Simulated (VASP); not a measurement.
All values below come from PBE GGA, VASP's PBE PAW potentials (set 64) (plane waves; VASP).

A VASP calculation is set up with these files.

INCAR:
```
LDIPOL=.TRUE.
ALGO=Normal
ISIF=2
ENCUT=400
SIGMA=0.1   ! width (eV)
NELM=100   ! most electronic steps
ISMEAR=1   ! Methfessel-Paxton
IDIPOL=3
EDIFFG=-0.03   ! ionic stop
LASPH=.TRUE.   ! aspherical one-centre terms
LREAL=.FALSE.
PREC=Normal
GGA=PE   ! PBE
EDIFF=1E-5   ! SCF stop (eV)
DIPOL=0.5 0.5 0.5
IBRION=2   ! conjugate gradients
SYSTEM=K(110) slab
LCHARG=.FALSE.
NSW=50   ! most ionic steps
LWAVE=.TRUE.
NELMIN=4
```

### POSCAR
```
K(110) slab
1.0
  4.5726140000   0.0000000000   0.0000000000
 -1.5242050000   4.3111020000   0.0000000000
  0.0000000000   0.0000000000  29.9340950000
K
4
Cartesian
  3.0484092500   1.0777755000   9.3667674687
 -0.0000002500   3.2333265000  13.1002974676
  3.0484092500   1.0777755000  16.8337975324
 -0.0000002500   3.2333265000  20.5673275313
```

**KPOINTS**
```
K-points
0
gamma
  7 7 1
0 0 0
```

POTCAR, in this order: K_sv (PBE.64 set). Program: vasp_std.

What VASP printed:

OSZICAR:
```
       N       E                     dE             d eps       ncg     rms          rms(c)
DAV:   1     0.214026765753E+03    0.21403E+03   -0.13379E+04   950   0.960E+02
DAV:   2     0.192065546218E+02   -0.19482E+03   -0.19273E+03   902   0.280E+02
DAV:   3    -0.312381489066E+01   -0.22330E+02   -0.22205E+02  1134   0.645E+01
DAV:   4    -0.403241417087E+01   -0.90860E+00   -0.90768E+00   950   0.166E+01
DAV:   5    -0.408175512461E+01   -0.49341E-01   -0.49339E-01  1194   0.315E+00    0.426E+00
DAV:   6    -0.395125154466E+01    0.13050E+00   -0.97383E-01   808   0.216E+00    0.216E+00
DAV:   7    -0.393544184877E+01    0.15810E-01   -0.10524E-01   842   0.993E-01    0.100E+00
DAV:   8    -0.392914938767E+01    0.62925E-02   -0.35099E-02   970   0.454E-01    0.157E-01
DAV:   9    -0.392942290971E+01   -0.27352E-03   -0.16333E-03   890   0.217E-01    0.705E-02
DAV:  10    -0.392964054896E+01   -0.21764E-03   -0.58671E-04   906   0.967E-02    0.346E-02
DAV:  11    -0.392984517528E+01   -0.20463E-03   -0.49837E-04   806   0.720E-02    0.188E-02
DAV:  12    -0.392998004160E+01   -0.13487E-03   -0.16133E-04   538   0.304E-02    0.142E-02
DAV:  13    -0.393009351782E+01   -0.11348E-03   -0.12614E-04   558   0.381E-02    0.723E-03
DAV:  14    -0.393013689531E+01   -0.43377E-04   -0.23973E-05   586   0.183E-02    0.404E-03
DAV:  15    -0.393016154192E+01   -0.24647E-04   -0.54002E-06   544   0.774E-03    0.236E-03
DAV:  16    -0.393017977941E+01   -0.18237E-04   -0.65235E-06   526   0.822E-03    0.124E-03
DAV:  17    -0.393018696109E+01   -0.71817E-05   -0.29077E-06   514   0.390E-03
   1 F= -.39301870E+01 E0= -.39295800E+01  d E =-.393019E+01
       N       E                     dE             d eps       ncg     rms          rms(c)
DAV:   1    -0.393027017165E+01   -0.90392E-04   -0.14481E-02   704   0.690E-01    0.178E-02
DAV:   2    -0.393029998247E+01   -0.29811E-04   -0.30570E-04   764   0.128E-01    0.761E-03
DAV:   3    -0.393030200962E+01   -0.20271E-05   -0.18543E-05   648   0.187E-02    0.521E-03
DAV:   4    -0.393030282027E+01   -0.81065E-06   -0.84366E-07   388   0.594E-03
   2 F= -.39303028E+01 E0= -.39297151E+01  d E =-.115859E-03
       N       E                     dE             d eps       ncg     rms          rms(c)
DAV:   1    -0.393034685916E+01   -0.44850E-04   -0.13025E-01   704   0.207E+00    0.517E-02
DAV:   2    -0.393060215635E+01   -0.25530E-03   -0.27466E-03   740   0.383E-01    0.238E-02
DAV:   3    -0.393061209021E+01   -0.99339E-05   -0.17682E-04  1062   0.562E-02    0.172E-02
DAV:   4    -0.393061280436E+01   -0.71415E-06   -0.16438E-06   412   0.108E-02
   3 F= -.39306128E+01 E0= -.39300810E+01  d E =-.425843E-03
```

File OUTCAR:
```
------------------------ aborting loop because EDIFF is reached ----------------------------------------
  FORCE on cell =-STRESS in cart. coord.  units (eV):
  Direction    XX          YY          ZZ          XY          YZ          ZX
  --------------------------------------------------------------------------------------
  Total       -0.1158353     -0.2784160     -0.0248412     -0.2299237      0.0000000      0.0000000
  in kB       -0.3145086     -0.7559373     -0.0674473     -0.6242741      0.0000000      0.0000000
  external PRESSURE =      -0.3792977 kB  Pullay stress =       0.0000000 kB
  volume of cell :      590.09
      direct lattice vectors                 reciprocal lattice vectors
     4.572614000  0.000000000  0.000000000     0.218693290  0.077319768  0.000000000
    -1.524205000  4.311102000  0.000000000     0.000000000  0.231959253  0.000000000
     0.000000000  0.000000000 29.934095000     0.000000000  0.000000000  0.033406722
 POSITION                                       TOTAL-FORCE (eV/Angst)
 -----------------------------------------------------------------------------------
      3.04841      1.07778      9.36899         0.000000      0.000000      0.010245
     -0.00000      3.23333     13.09413        -0.000000      0.000000     -0.027961
      3.04841      1.07778     16.83997        -0.000000     -0.000000      0.027961
     -0.00000      3.23333     20.56510         0.000000     -0.000000     -0.010245
 -----------------------------------------------------------------------------------
    total drift:                                0.000000      0.000000      0.000000
  FREE ENERGIE OF THE ION-ELECTRON SYSTEM (eV)
  ---------------------------------------------------
  free  energy   TOTEN  =        -3.9306128044 eV

  energy  without entropy=       -3.9290173219  energy(sigma->0) =       -3.93008098

 reached required accuracy - stopping structural energy minimisation
```
(Selected blocks of OUTCAR.)

File CONTCAR:
```
K(110) slab
   1.00000000000000
     4.5726139999999997    0.0000000000000000    0.0000000000000000
    -1.5242050000000000    4.3111020000000000    0.0000000000000000
     0.0000000000000000    0.0000000000000000   29.9340949999999992
  K
     4
Direct
     0.7500000000000000    0.2500000000000000    0.3129874065680002
     0.2500000000000000    0.7500000000000000    0.4374318700654605
     0.7500000000000000    0.2500000000000000    0.5625681299345394
     0.2500000000000000    0.7500000000000000    0.6870125934319997
```

The cell is a thin slab with vacuum, built from K (bcc): (110) face.
